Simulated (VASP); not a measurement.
Data:

```
CELL_PARAMETERS angstrom
      1.22705    -2.12531     0.00000
      1.22705     2.12531     0.00000
      0.00000     0.00000     3.95823
ATOMIC_POSITIONS crystal
  Co 0.33333 0.66667 0.25000
  Co 0.66667 0.33333 0.75000
```
Starting moments (μB, in the order of the record's atoms Co Co): 1.6 1.6.

The numbers are results of PBEsol GGA, VASP's PBE PAW potentials (set 64) (plane waves; VASP), not measurements. Run with 480 eV cut-off, 24×24×12 Γ-centred mesh, first-order Methfessel-Paxton smearing of 0.10 eV, potentials Co.

Each row applies one change to this cell, which was relaxed at other settings and keeps the small stress of the first row; at a fixed cut-off the stress holds a Pulay part, so it need not integrate to ΔE exactly. Stress is in GPa, positive when the cell is compressed.

| change | ΔE (meV/atom) | σxx | σyy | σzz | largest shear component, with its sign (GPa) | largest force (eV/Å) | total moment (μB per two-atom cell) |
|---|---|---|---|---|---|---|---|
| none | 0.0 | 0.00 | 0.00 | 0.15 | 0.00 | 0.000 | 3.11 |
| atom 2 (Co) moved by 0.020 Å along x | 0.3 | -0.01 | 0.01 | 0.18 | -0.40 | 0.060 | 3.12 |
| atom 2 (Co) moved by -0.020 Å along x | 0.3 | -0.01 | 0.01 | 0.18 | 0.40 | 0.060 | 3.12 |
| atom 2 (Co) moved by 0.040 Å along x | 1.2 | 0.00 | 0.06 | 0.31 | -0.80 | 0.120 | 3.12 |
| atom 2 (Co) moved by -0.040 Å along x | 1.2 | 0.00 | 0.06 | 0.31 | 0.80 | 0.120 | 3.12 |
| atom 2 (Co) moved by 0.070 Å along x | 3.7 | 0.06 | 0.19 | 0.61 | -1.43 | 0.206 | 3.13 |
| atom 2 (Co) moved by -0.070 Å along x | 3.7 | 0.05 | 0.18 | 0.60 | 1.43 | 0.206 | 3.13 |
| atom 2 (Co) moved by 0.100 Å along x | 7.4 | 0.11 | 0.35 | 1.03 | -2.08 | 0.289 | 3.13 |
| atom 2 (Co) moved by -0.100 Å along x | 7.4 | 0.11 | 0.35 | 1.03 | 2.08 | 0.289 | 3.13 |
| atom 2 (Co) moved by 0.140 Å along x | 14.3 | 0.18 | 0.64 | 1.84 | -2.99 | 0.395 | 3.15 |
| atom 2 (Co) moved by -0.140 Å along x | 14.3 | 0.18 | 0.64 | 1.84 | 2.99 | 0.395 | 3.15 |
| atom 2 (Co) moved by 0.180 Å along x | 23.2 | 0.22 | 1.01 | 2.86 | -3.89 | 0.500 | 3.16 |
| atom 2 (Co) moved by -0.180 Å along x | 23.2 | 0.22 | 1.01 | 2.86 | 3.89 | 0.500 | 3.16 |

Failed runs are left out, and for metals the shear rows, which the mesh's noise covers.

The compound is Co in the hcp structure. The spin order is the one that the start imposed; others were not tried in this run.
